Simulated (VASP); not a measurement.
These are PBEsol GGA, VASP's PBE PAW potentials (set 64) (plane waves; VASP) values and carry that method's errors.

Gaps are without spin-orbit coupling.

Task: Order these relaxed crystals by band gap, smallest first: ZnO, P6_3mc (186); ZnCdS2, P-4m2 (115); BaTiO3, R3m (160); CdS, F-43m (216).

Result: ZnO, P6_3mc (186) (0.68 eV), CdS, F-43m (216) (1.01 eV), ZnCdS2, P-4m2 (115) (1.38 eV), BaTiO3, R3m (160) (2.30 eV)
